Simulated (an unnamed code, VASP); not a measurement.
## Cross-check of Ru (Cu(111) on Ru(0001), film 10.5 A thick) between VASP and the unnamed code

One calculation is typed for both programs; each brings its own data sets. How far apart do they land? The cell is taken from a series of runs on this material, whose earlier steps may have relaxed, scaled, displaced or heated it; both programs get it as it stands.

Method: plane waves, with VASP 6.6.1 beside it; PBE, in the unnamed code.

## 1. The structure

The cell holds 32 atoms: 32 Ru. Cell: a = 7.183 Å, b = 7.183 Å, c = 33.063 Å, α = 90.0°, β = 90.0°, γ = 81.8°. It derives from Ru. As first built, before any earlier steps moved the atoms or strained the cell (in the runner's words): Cu(111) slab, 6 repeats (10.5 A between outer planes), strained in the plane by up to 5.6 % to a cell of 51 A^2 of Ru(0001) (2 repeats);, lowest layers held; starting gap 2.15 A. Of 4 lateral registries the lowest after a short relaxation was kept. Relaxed with the MACE-MP-0b2 potential. Lattice constants are starting values near those of PBE. Vacuum lies along c.

## 2. The unnamed code: single point, PBE

The unnamed code runs on its default PAW (the set named soft_2) files.

A single point takes one fixed geometry, so differences don't come from the geometry; what else differs is listed under the comparison.

input.yaml reads:

```yaml
crystal:
  lattice:
    - [7.18321, 0.0, 0.0]
    - [1.02617, 7.10954, 0.0]
    - [0.0, 0.0, 33.06334]
  atoms:
    - { symbol: Ru, position: [0.83217, 0.16872, 0.21185] }
    - { symbol: Ru, position: [0.9985, 0.993, 0.27699] }
    - { symbol: Ru, position: [0.83361, 0.16698, 0.341] }
    - { symbol: Ru, position: [0.99966, 4.0e-05, 0.40472] }
    - { symbol: Ru, position: [0.4569, 0.29515, 0.21178] }
    - { symbol: Ru, position: [0.62533, 0.12521, 0.27635] }
    - { symbol: Ru, position: [0.45869, 0.29164, 0.34136] }
    - { symbol: Ru, position: [0.62522, 0.12486, 0.40464] }
    - { symbol: Ru, position: [0.0861, 0.41336, 0.21266] }
    - { symbol: Ru, position: [0.25206, 0.24949, 0.27676] }
    - { symbol: Ru, position: [0.08356, 0.41717, 0.3411] }
    - { symbol: Ru, position: [0.24976, 0.24995, 0.40471] }
    - { symbol: Ru, position: [0.70275, 0.53932, 0.21143] }
    - { symbol: Ru, position: [0.87509, 0.3789, 0.27612] }
    - { symbol: Ru, position: [0.70862, 0.54238, 0.34132] }
    - { symbol: Ru, position: [0.87525, 0.3748, 0.40467] }
    - { symbol: Ru, position: [0.33219, 0.66376, 0.21193] }
    - { symbol: Ru, position: [0.50314, 0.49894, 0.27668] }
    - { symbol: Ru, position: [0.33367, 0.66698, 0.34111] }
    - { symbol: Ru, position: [0.49995, 0.50024, 0.40475] }
    - { symbol: Ru, position: [0.95982, 0.78953, 0.21162] }
    - { symbol: Ru, position: [0.12685, 0.62625, 0.27592] }
    - { symbol: Ru, position: [0.95743, 0.79028, 0.34137] }
    - { symbol: Ru, position: [0.12528, 0.62506, 0.40469] }
    - { symbol: Ru, position: [0.58672, 0.92159, 0.21193] }
    - { symbol: Ru, position: [0.74823, 0.74987, 0.27556] }
    - { symbol: Ru, position: [0.58299, 0.91645, 0.34102] }
    - { symbol: Ru, position: [0.74951, 0.75032, 0.40476] }
    - { symbol: Ru, position: [0.20651, 0.0439, 0.21182] }
    - { symbol: Ru, position: [0.37177, 0.87746, 0.27599] }
    - { symbol: Ru, position: [0.20786, 0.04152, 0.34124] }
    - { symbol: Ru, position: [0.37503, 0.87521, 0.40466] }
kpoints:
  mp_grid: { grid: [3, 3, 1] }
hamiltonian:
  xc: pbe
scf:
  occupations: { method: fermi_dirac, width: 0.1 }
output:
  forces: true
  eigenvalues: true
  write_density: true
  write_potential: true
  volumetric_format: npy
```

Launch:

```console
$ dft run input.yaml --threads 11 --pin off --max-ram 102400MiB --backend cuda --events-out ev --progress --plain --runs-dir out
```

Numbers of over 12 decimals in the logs are rounded to 6 here.

Output:

```text
Engine: dft, x86_64-unknown-linux-gnu
Pseudopotentials: kind: paw
Pseudopotential: Ru, paw, valence charge 16, recommended cutoff 420 eV (normal), Ru.paw
Functional definition: PBE
  parameter kappa = 0.804
  parameter beta = 0.066725
  exchange = pbe_x(kappa = kappa, mu = beta*pi^2/3)
  correlation = pbe_c(beta = beta)
device memory: the entry about to start is reckoned to put 22.6 GiB on a device that reports 78.6 GiB free
GPU FFT provider: cuFFT
GPU libraries: cuBLAS 13.8.2, cuFFT 12.4.0, cuSOLVER 12.3.4
Crystal: 32 atoms, lattice volume = 1688.522 Å³
Basis set: ecut = 420 eV, 32911 PW (Γ), exchange–correlation on 100×100×450 points (8 copies of the dense FFT grid, shifted against one another)
Bands: 308, of which v1, the nominal top of the filled ones, is band 256 counted from 1 (255 counted from 0)
Symmetry: 1 space group operations
Space group: P1 (ITA 1), of the structure as read, at distance tolerance 1.2e-4 Å
k-points: 5 of 9 (time reversal used)
Non-local potential: Ru, projectors of the file, l = 0: 3, l = 1: 2, l = 2: 2, l = 3: 1
PAW form: soft (Blöchl's): semilocal exchange-correlation on the pseudo side does not see the compensation charge
PAW one-centre angular grid: Ru, 590 points (default); XC on 64 Gauss nodes
Initial density: superposition of atomic densities (neutral atoms: chi_scale 0, normalization atom), corrected by the library's trained network
Initial wavefunctions: pseudopotential atomic-orbital guess
GPU buffer pool allocated for 562500 grid points (all kernels)
GPU transforms: local potential and band sums: pruned to the plane-wave sphere, on 50×50×225
Functional: x = pbe(κ = 0.804, μ = 0.219515), c = pbe(β = 0.066725)
SCF iter   1: F=—  HF=-188101.622691 eV  |F-HF|=—  |Δ(HF+E_count)|=         —  Δρ=6.72e-3  dr2=3.42e0  ethr=1.77e-3  ⟨swp⟩=10.0  Hψ=6722  notcnv=0  defer=1
preconditioner: auto → LDOS  [metal: Δε(μ)=0.111 eV  Ē_g=4.272 eV  σ=0.100 eV  W_gap=0.26  n_scr=334 (ndim 8)  ℏωp=14.5 eV  f_vac=0.689  D(μ)=34.44/eV (n_scr^D=200)  β→1.0]
SCF iter   2: F=—  HF=-188101.603767 eV  |F-HF|=—  |Δ(HF+E_count)|=   1.89e-2  Δρ=2.59e-3  dr2=3.42e-1  ethr=6.67e-4  ⟨swp⟩=2.0  Hψ=1811  notcnv=0  defer=3
SCF iter   3: F=—  HF=-188101.584356 eV  |F-HF|=—  |Δ(HF+E_count)|=   1.94e-2  Δρ=4.67e-4  dr2=5.96e-3  ethr=6.68e-5  ⟨swp⟩=2.0  Hψ=2155  notcnv=0  defer=3
SCF iter   4: F=—  HF=-188101.585930 eV  |F-HF|=—  |Δ(HF+E_count)|=   1.57e-3  Δρ=1.66e-4  dr2=9.81e-4  ethr=1.16e-6  ⟨swp⟩=2.6  Hψ=2732  notcnv=0  defer=3
SCF iter   5: F=—  HF=-188101.583460 eV  |F-HF|=—  |Δ(HF+E_count)|=   2.47e-3  Δρ=6.89e-5  dr2=2.13e-4  ethr=1.92e-7  ⟨swp⟩=3.2  Hψ=3034  notcnv=0  defer=3
SCF iter   6: F=—  HF=-188101.583416 eV  |F-HF|=—  |Δ(HF+E_count)|=   4.39e-5  Δρ=2.69e-5  dr2=2.01e-5  ethr=4.16e-8  ⟨swp⟩=2.8  Hψ=2513  notcnv=0  defer=3
SCF iter   7: F=—  HF=-188101.583366 eV  |F-HF|=—  |Δ(HF+E_count)|=   5.05e-5  Δρ=9.98e-6  dr2=2.52e-6  ethr=3.92e-9  ⟨swp⟩=3.2  Hψ=3265  notcnv=0  defer=1
SCF iter   8: F=—  HF=-188101.583369 eV  |F-HF|=—  |Δ(HF+E_count)|=   3.37e-6  Δρ=3.51e-6  dr2=2.47e-7  ethr=4.91e-10  ⟨swp⟩=2.4  Hψ=2463  notcnv=0  defer=1
SCF iter   9: F=-188101.583370 eV  HF=-188101.583369 eV  |F-HF|=6.62e-8  |Δ(HF+E_count)|=   4.63e-7  Δρ=8.33e-7  dr2=1.45e-8  ethr=1.95e-11  ⟨swp⟩=18.4  Hψ=14079  notcnv=0
SCF 1 converged in 9 iterations: F = -188101.583370 eV  dr2 = 1.45e-8
  greatest PAW one-centre occupation: 0.998 electrons in one spin orbital (limit 2), on the Ru atom at site 20 (counted from 0), in its partial waves of l = 0
SCF converged after 9 iterations
Free energy (F): -188101.583370 eV
Harris-Foulkes:  -188101.583369 eV  (|F-HF|=6.62e-8)
Internal energy: -188100.374051 eV  (E = F + TS)
E sigma→0 (E₀):  -188100.978710 eV
Entropy (-TS):   -1.209318 eV (-37.791 meV/atom)
Fermi energy:    2.350204 eV
--- Per-component energies (eV) ---
  E_band       = -12437.084230
  E_kinetic    = 16415.725808
  E_local      = -1471778.683685  (includes V_loc(G=0)·N_el)
  E_nonlocal   = 10992.822215
  E_hartree    = 723325.075010
  E_xc         = -6069.056117
  E_vxc        = -7615.680134  (∫ρ·V_xc dr)
  E_paw        = -110747.991108  (= ΣΔE_a)
  E_vpaw       = -7101.372780  (= ΣTr[D̂ρ^β])
  E_aug_tail   = -0.006056  (compensation charges beyond the density's cutoff)
  E_ewald      = 649761.739882
  E_smearing   = -1.209318  (= −TS)
  E_closure    = -0.000000  (closes the sum)
  Σ components = -188101.583370   (vs F -188101.583370, Δ=0.00e0)
--- Forces (eV/Å), atoms counted from 1 ---
  atom   1  Ru     0.08461291    -0.16280276     0.60406503
  atom   2  Ru     0.24328223     0.73226963    -0.82479522
  atom   3  Ru     0.00580004    -0.00003393     0.26588991
  atom   4  Ru    -0.00443032     0.00641804    -0.25396715
  atom   5  Ru     0.04124611    -0.22803688     0.55460533
  atom   6  Ru    -0.04710557     0.11636550    -0.53616021
[...]
k-point 2: bands = [... 252 lower, 2.0805, 2.1111, 2.1955, 2.2290, 2.3599, 2.4634, 2.5340, 2.5857, ... 48 higher]
  k-point 4: bands = [... 252 lower, 2.0988, 2.1245, 2.2488, 2.2718, 2.3666, 2.3870, 2.4155, 2.5047, ... 48 higher]
```

Run time: 4.1 s. Hardware: 1 × NVIDIA H100 80GB HBM3 with 11 threads of AMD EPYC 7R13 (Zen 3), shared host; peak memory 1.4 GiB.

The column dr2 measures how far the density is from self-consistency, as an energy; F and HF (Harris–Foulkes) agree once it is small.

## 3. VASP: single point, PBE

The same cell, functional, mesh and smearing now go to VASP, with its own data sets.

Lines of VASP's logs that name or quote its potential files are left out.

INCAR reads:

```
SYSTEM = Ru
PREC = Accurate
ENCUT = 400
EDIFF = 1E-06
NELM = 120
ISMEAR = -1
SIGMA = 0.1
LREAL = Auto
ALGO = Normal
GGA = PE
NBANDS = 260
LASPH = .TRUE.
LORBIT = 11
LWAVE = .FALSE.
LCHARG = .FALSE.
ISIF = 2
GGA_COMPAT = .FALSE.
KPAR = 4
```

POSCAR reads:

```
Ru
1.0
    7.1832100000      0.0000000000      0.0000000000
    1.0261700000      7.1095400000      0.0000000000
    0.0000000000      0.0000000000     33.0633400000
Ru
32
Direct
    0.8321700000      0.1687200000      0.2118500000
    0.9985000000      0.9930000000      0.2769900000
    0.8336100000      0.1669800000      0.3410000000
    0.9996600000      0.0000400000      0.4047200000
    0.4569000000      0.2951500000      0.2117800000
    0.6253300000      0.1252100000      0.2763500000
    0.4586900000      0.2916400000      0.3413600000
    0.6252200000      0.1248600000      0.4046400000
    0.0861000000      0.4133600000      0.2126600000
    0.2520600000      0.2494900000      0.2767600000
    0.0835600000      0.4171700000      0.3411000000
    0.2497600000      0.2499500000      0.4047100000
    0.7027500000      0.5393200000      0.2114300000
    0.8750900000      0.3789000000      0.2761200000
    0.7086200000      0.5423800000      0.3413200000
    0.8752500000      0.3748000000      0.4046700000
    0.3321900000      0.6637600000      0.2119300000
    0.5031400000      0.4989400000      0.2766800000
    0.3336700000      0.6669800000      0.3411100000
    0.4999500000      0.5002400000      0.4047500000
    0.9598200000      0.7895300000      0.2116200000
    0.1268500000      0.6262500000      0.2759200000
    0.9574300000      0.7902800000      0.3413700000
    0.1252800000      0.6250600000      0.4046900000
    0.5867200000      0.9215900000      0.2119300000
    0.7482300000      0.7498700000      0.2755600000
    0.5829900000      0.9164500000      0.3410200000
    0.7495100000      0.7503200000      0.4047600000
    0.2065100000      0.0439000000      0.2118200000
    0.3717700000      0.8774600000      0.2759900000
    0.2078600000      0.0415200000      0.3412400000
    0.3750300000      0.8752100000      0.4046600000
```

KPOINTS reads:

```
Automatic mesh
0
Gamma
3 3 1
0 0 0
```

PAW data sets: Ru_pv (PBE family, release 64).

Launch:

```console
$ mpirun -np 4 vasp_std
```

Output:

```text
[banner, memory and clock lines left out]
running    4 mpi-ranks, on    1 nodes
[...]
LDA part: xc-table for (Slater+PW92), standard interpolation
 POSCAR, INCAR and KPOINTS ok, starting setup
[...]
entering main loop
       N       E                     dE             d eps       ncg     rms          rms(c)
DAV:   1     0.349207176507E+04    0.34921E+04   -0.25235E+05  3560   0.126E+03
DAV:   2    -0.144609743565E+03   -0.36367E+04   -0.35052E+04  2808   0.397E+02
DAV:   3    -0.292295520089E+03   -0.14769E+03   -0.13978E+03  3456   0.667E+01
DAV:   4    -0.300245488089E+03   -0.79500E+01   -0.77089E+01  3512   0.119E+01
[...]
DAV:  42    -0.278984488945E+03   -0.10123E-05   -0.19443E-08  1456   0.315E-04    0.254E-04
DAV:  43    -0.278984490422E+03   -0.14771E-05   -0.29842E-08  1464   0.220E-04    0.185E-04
DAV:  44    -0.278984490866E+03   -0.44357E-06   -0.12236E-08  1456   0.166E-04
   1 F= -.27898449E+03 E0= -.27837884E+03  d E =-.121131E+01
```

OUTCAR, selected parts (step 3):

```text
  Total      -23.6975494    -23.4933954    -15.1606471     -0.3867060      0.2935612     -0.3645607
  in kB      -22.4857424    -22.2920281    -14.3853864     -0.3669312      0.2785495     -0.3459184
  external PRESSURE =     -19.7210523 kB  Pullay stress =       0.0000000 kB

 POSITION                                       TOTAL-FORCE (eV/Angst)
 -----------------------------------------------------------------------------------
      6.15079      1.19952      7.00447         0.085579     -0.163289      0.599079
      8.19142      7.05977      9.15821         0.242181      0.733267     -0.827767
      6.15935      1.18715     11.27460         0.005832     -0.000050      0.263040
      7.18081      0.00028     13.38139        -0.004120      0.006617     -0.245709
      3.58488      2.09838      7.00215         0.041463     -0.228465      0.549160
      4.62036      0.89019      9.13705        -0.047158      0.116333     -0.536680
      3.59414      2.07343     11.28650         0.002977     -0.012981      0.261879
      4.61921      0.88770     13.37875        -0.011712      0.007864     -0.256894
      1.04265      2.93880      7.03125        -0.060529      0.204569      0.289910
      2.06662      1.77376      9.15061        -0.236224     -0.048162     -0.585787
      1.02832      2.96589     11.27791        -0.005470     -0.012905      0.267983
      2.05057      1.77703     13.38106        -0.006665      0.002928     -0.229845
      5.60143      3.83432      6.99058         0.321602      0.144355      0.590407
      6.67477      2.69380      9.12945        -0.056959     -0.378645     -0.418961
[...]
-----------------------------------------------------------------------------------
    total drift:                               -0.002813     -0.000522      0.006761

  FREE ENERGIE OF THE ION-ELECTRON SYSTEM (eV)
  ---------------------------------------------------
  free  energy   TOTEN  =      -278.9844908660 eV

  energy  without entropy=     -277.7731825948  energy(sigma->0) =     -278.37883673

[... 3 further parts left out ...]
[key lines of the parts left out:]
E-fermi :  -0.3976
```

## 4. Differences

Known differences besides the potentials themselves: the data sets hold 512 valence electrons in the unnamed code (on its default PAW (the set named soft_2) files) and 448 in VASP; the cutoff is 420 eV in the unnamed code and 400 eV in VASP (PREC = Accurate, projectors in real space). Total energies have different zeros and are not compared.

Forces on 10 of the 32 atoms, those with the largest forces and the largest differences (eV/Å; atoms numbered as in POSCAR):

| atom | unnamed code x, y, z | VASP x, y, z |
| --- | --- | --- |
| Ru1 | 0.085, -0.163, 0.604 | 0.086, -0.163, 0.599 |
| Ru2 | 0.243, 0.732, -0.825 | 0.242, 0.733, -0.828 |
| Ru5 | 0.041, -0.228, 0.555 | 0.041, -0.228, 0.549 |
| Ru8 | -0.012, 0.008, -0.266 | -0.012, 0.008, -0.257 |
| Ru10 | -0.236, -0.049, -0.585 | -0.236, -0.048, -0.586 |
| Ru13 | 0.322, 0.144, 0.597 | 0.322, 0.144, 0.590 |
| Ru18 | -0.336, 0.081, -0.595 | -0.336, 0.082, -0.595 |
| Ru28 | -0.001, 0.000, -0.243 | -0.001, 0.000, -0.234 |
| Ru30 | 0.374, -0.186, -0.457 | 0.374, -0.185, -0.460 |
| Ru32 | -0.003, 0.010, -0.259 | -0.003, 0.010, -0.250 |

The forces differ by 3.1 meV/Å r.m.s., which is 1.1 % of the r.m.s. force of 0.270 eV/Å (both taken over all components). Where the cell holds vacuum, a pressure given here is an average over it and none of the material.

## 5. Summary of results

| Item | Value |
| --- | --- |
| r.m.s. force difference (single point, PBE) | 1.1 % of the r.m.s. force |

The r.m.s. force difference is 1.1 % of the r.m.s. force (single point, PBE), within the 3 % picked in this series as the mark of a large difference. The data sets hold unlike numbers of valence electrons (512 in the unnamed code and 448 in VASP), so part of the differences may come from the potentials. Such differences can come from data sets, numerical settings and the points named under the comparisons, not from the functional's error against experiment.

[Lines on the potential files, build, host, timing and source positions are cut from VASP's logs without a mark.]

[Logs are printed without paths, hosts, clocks, repeated set-up lines and the standing remarks that a program may print on its own settings, such as how far it seeks lower states.]

[Hosts, paths, dates, database ids (printed as entryN), source tags and the programs' standing remarks are cut or masked in the printed files.]

[VASP runs that did not converge can be left out without a line of their own.]
